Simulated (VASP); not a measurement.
Method: r2SCAN meta-GGA, VASP's PBE PAW potentials (set 64) (plane waves; VASP).

VASP ran on this input.

**POSCAR**
```
HfO2
1
    0.0000000000     2.5104730945     2.5104730945
    2.5104730945     0.0000000000     2.5104730945
    2.5104730945     2.5104730945     0.0000000000
Hf O
1 2
Direct
  0.0000000000   0.0000000000   0.0000000000
  0.2500000000   0.2500000000   0.2500000000
  0.7500000000   0.7500000000   0.7500000000
```

### KPOINTS
```
Automatic mesh
0
Gamma
7 7 7
0 0 0
```

INCAR:
```
! general
SYSTEM   =  HfO2
PREC     =  Accurate
ENCUT    =  530   ! plane-wave cut-off (eV)
LREAL    =  .FALSE.   ! projection in real space or not
LASPH    =  .TRUE.

! electronic loop
EDIFF    =  1E-6   ! SCF stop (eV)
NELM     =  100   ! most electronic steps
ALGO     =  Normal
LMAXMIX  =  6   ! l cut-off of mixed one-centre charges
LMIXTAU  =  .TRUE.

! smearing
ISMEAR   =  0
SIGMA    =  0.05   ! width (eV)

! functional
METAGGA  =  R2SCAN

! ions
IBRION   =  2
NSW      =  60   ! most ionic steps
ISIF     =  3   ! ions, shape and volume
EDIFFG   =  -0.02   ! ionic stop

! output
LWAVE    =  .FALSE.
LCHARG   =  .FALSE.
```

POTCAR, in this order: Hf_pv O (PBE.64 set). Program: vasp_std.

Output of the run:

OSZICAR:
```
       N       E                     dE             d eps       ncg     rms          rms(c)
DAV:   1     0.641682711317E+02    0.64168E+02   -0.13383E+04   600   0.151E+03
DAV:   2    -0.766675219680E+02   -0.14084E+03   -0.13847E+03   775   0.338E+02
DAV:   3    -0.805639774643E+02   -0.38965E+01   -0.38938E+01   796   0.552E+01
DAV:   4    -0.805844661050E+02   -0.20489E-01   -0.20488E-01   747   0.436E+00
DAV:   5    -0.805846497552E+02   -0.18365E-03   -0.18365E-03   768   0.369E-01    0.551E+01
DAV:   6    -0.680566932480E+02    0.12528E+02   -0.16336E+01   677   0.324E+01    0.422E+01
DAV:   7    -0.696335436211E+02   -0.15769E+01   -0.26825E+00   698   0.146E+01    0.248E+01
DAV:   8    -0.663919494973E+02    0.32416E+01   -0.17855E+00   600   0.155E+01    0.356E+00
DAV:   9    -0.683626429025E+02   -0.19707E+01   -0.75600E-01   600   0.104E+01    0.559E+00
DAV:  10    -0.686450658331E+02   -0.28242E+00   -0.78491E-01   677   0.787E+00    0.255E+00
DAV:  11    -0.685470679378E+02    0.97998E-01   -0.44602E-02   733   0.195E+00    0.113E+00
DAV:  12    -0.685440582267E+02    0.30097E-02   -0.72776E-03   705   0.846E-01    0.752E-01
DAV:  13    -0.685505895063E+02   -0.65313E-02   -0.68669E-03   670   0.710E-01    0.359E-01
DAV:  14    -0.685500292523E+02    0.56025E-03   -0.79426E-04   684   0.261E-01    0.312E-01
DAV:  15    -0.685506865792E+02   -0.65733E-03   -0.12401E-03   733   0.270E-01    0.439E-02
DAV:  16    -0.685506990498E+02   -0.12471E-04   -0.49406E-05   691   0.703E-02    0.170E-02
DAV:  17    -0.685507054976E+02   -0.64478E-05   -0.10094E-05   677   0.323E-02    0.869E-03
DAV:  18    -0.685507083433E+02   -0.28457E-05   -0.88475E-07   545   0.134E-02    0.416E-03
DAV:  19    -0.685507079183E+02    0.42506E-06   -0.30603E-07   363   0.537E-03
   1 F= -.68550708E+02 E0= -.68550708E+02  d E =-.685507E+02
       N       E                     dE             d eps       ncg     rms          rms(c)
DAV:   1    -0.685892273339E+02   -0.38519E-01   -0.10910E+00   663   0.103E+01    0.350E+00
DAV:   2    -0.685527839008E+02    0.36443E-01   -0.16200E-01   621   0.316E+00    0.984E-01
DAV:   3    -0.685491555803E+02    0.36283E-02   -0.69784E-03   720   0.785E-01    0.693E-01
DAV:   4    -0.685479573316E+02    0.11982E-02   -0.33980E-03   754   0.557E-01    0.413E-01
DAV:   5    -0.685432625495E+02    0.46948E-02   -0.23460E-03   600   0.674E-01    0.167E-01
DAV:   6    -0.685481014522E+02   -0.48389E-02   -0.97976E-04   614   0.441E-01    0.125E-01
DAV:   7    -0.685481784282E+02   -0.76976E-04   -0.81415E-05   656   0.116E-01    0.263E-02
DAV:   8    -0.685481503068E+02    0.28121E-04   -0.82074E-06   712   0.345E-02    0.329E-02
DAV:   9    -0.685481818158E+02   -0.31509E-04   -0.57196E-06   628   0.307E-02    0.187E-02
DAV:  10    -0.685481883081E+02   -0.64922E-05   -0.16574E-06   553   0.141E-02    0.220E-02
DAV:  11    -0.685481881045E+02    0.20359E-06   -0.13860E-07   349   0.371E-03
   2 F= -.68548188E+02 E0= -.68548188E+02  d E =0.251981E-02
       N       E                     dE             d eps       ncg     rms          rms(c)
DAV:   1    -0.685679580259E+02   -0.19770E-01   -0.40512E-01   670   0.633E+00    0.211E+00
DAV:   2    -0.685541723342E+02    0.13786E-01   -0.59165E-02   635   0.192E+00    0.591E-01
DAV:   3    -0.685527781241E+02    0.13942E-02   -0.25154E-03   719   0.480E-01    0.418E-01
DAV:   4    -0.685522624022E+02    0.51572E-03   -0.12085E-03   747   0.335E-01    0.252E-01
DAV:   5    -0.685512555814E+02    0.10068E-02   -0.75756E-04   600   0.367E-01    0.113E-01
DAV:   6    -0.685523119191E+02   -0.10563E-02   -0.26641E-04   614   0.213E-01    0.617E-02
DAV:   7    -0.685523487460E+02   -0.36827E-04   -0.32284E-05   628   0.760E-02    0.162E-02
DAV:   8    -0.685523427554E+02    0.59906E-05   -0.32705E-06   716   0.217E-02    0.198E-02
DAV:   9    -0.685523502158E+02   -0.74605E-05   -0.27193E-06   566   0.200E-02    0.107E-02
DAV:  10    -0.685523513366E+02   -0.11208E-05   -0.61682E-07   461   0.859E-03    0.139E-02
DAV:  11    -0.685523513424E+02   -0.57200E-08   -0.57553E-08   328   0.229E-03
   3 F= -.68552351E+02 E0= -.68552351E+02  d E =-.164342E-02
```

### OUTCAR
```
------------------------ aborting loop because EDIFF is reached ----------------------------------------
  FORCE on cell =-STRESS in cart. coord.  units (eV):
  Direction    XX          YY          ZZ          XY          YZ          ZX
  --------------------------------------------------------------------------------------
  Total       -0.0178384     -0.0178384     -0.0178384      0.0000000      0.0000000      0.0000000
  in kB       -0.8960928     -0.8960928     -0.8960928      0.0000000      0.0000000      0.0000000
  external PRESSURE =      -0.8960928 kB  Pullay stress =       0.0000000 kB
  volume of cell :       31.89
      direct lattice vectors                 reciprocal lattice vectors
    -0.000000000  2.517063462  2.517063462    -0.198644177  0.198644177  0.198644177
     2.517063462  0.000000000  2.517063462     0.198644177 -0.198644177  0.198644177
     2.517063462  2.517063462 -0.000000000     0.198644177  0.198644177 -0.198644177
 POSITION                                       TOTAL-FORCE (eV/Angst)
 -----------------------------------------------------------------------------------
      0.00000      0.00000      0.00000        -0.000000     -0.000000      0.000000
      1.25853      1.25853      1.25853         0.000000     -0.000000     -0.000000
      3.77560      3.77560      3.77560        -0.000000      0.000000      0.000000
 -----------------------------------------------------------------------------------
    total drift:                                0.000000      0.000000      0.000000
  FREE ENERGIE OF THE ION-ELECTRON SYSTEM (eV)
  ---------------------------------------------------
  free  energy   TOTEN  =       -68.5523513424 eV

  energy  without entropy=      -68.5523513424  energy(sigma->0) =      -68.55235134

 reached required accuracy - stopping structural energy minimisation
```
(Selected blocks of OUTCAR.)

### CONTCAR
```
HfO2
   1.00000000000000
    -0.0000000000000000    2.5170634620908996    2.5170634620908996
     2.5170634620908996    0.0000000000000000    2.5170634620908996
     2.5170634620908996    2.5170634620908996   -0.0000000000000000
  Hf              O
     1     2
Direct
     0.0000000000000000    0.0000000000000000    0.0000000000000000
     0.2500000000000000    0.2500000000000000    0.2500000000000000
     0.7500000000000000    0.7500000000000000    0.7500000000000000
```

File OUTCAR:
```
 val. band max:        3.9962555540   @ k =  -0.4286   0.4286   0.0000

 cond. band min:       8.5517560954   @ k =   0.4286   0.4286   0.0000


 Fermi energy:         4.3122403950

 k-point     1 :       0.0000    0.0000    0.0000
  band No.  band energies     occupation
      1     -26.4619      2.00000
      2     -26.4619      2.00000
      3     -26.4619      2.00000
      4     -15.7710      2.00000
      5     -12.6621      2.00000
      6      -1.4830      2.00000
      7      -1.4830      2.00000
      8      -1.4830      2.00000
      9       3.4456      2.00000
     10       3.4456      2.00000
     11       3.4456      2.00000
     12       8.5531      0.00000
     13       8.5531      0.00000
     14      10.7331      0.00000
     15      15.3696      0.00000

 k-point     2 :       0.1429    0.0000    0.0000
  band No.  band energies     occupation
      1     -26.5605      2.00000
      2     -26.4722      2.00000
      3     -26.4722      2.00000
      4     -15.4887      2.00000
      5     -12.8848      2.00000
      6      -1.2805      2.00000
      7      -1.2805      2.00000
      8      -0.9277      2.00000
      9       2.8760      2.00000
     10       3.0906      2.00000
     11       3.0906      2.00000
     12       8.9112      0.00000
     13       8.9112      0.00000
     14      11.4670      0.00000
     15      14.4692      0.00000

 k-point     3 :       0.2857    0.0000    0.0000
  band No.  band energies     occupation
      1     -26.7703      2.00000
      2     -26.4951      2.00000
      3     -26.4951      2.00000
      4     -14.8882      2.00000
      5     -13.2702      2.00000
      6      -0.8112      2.00000
      7      -0.8112      2.00000
      8       0.2620      2.00000
      9       1.8303      2.00000
     10       2.5014      2.00000
     11       2.5014      2.00000
     12       9.3395      0.00000
     13       9.3395      0.00000
     14      11.7210      0.00000
     15      14.3646      0.00000
...
```

Unless said otherwise, spin-orbit coupling is left out, though it shifts the bands of the heavy elements here.

The compound is HfO2 in the fluorite structure, the high-temperature cubic form, which is unstable at 0 K; the monoclinic form is the stable one. This run relaxes it. Symmetry was kept, so distortions that lower it aren't found. The start is the result of an earlier pass.
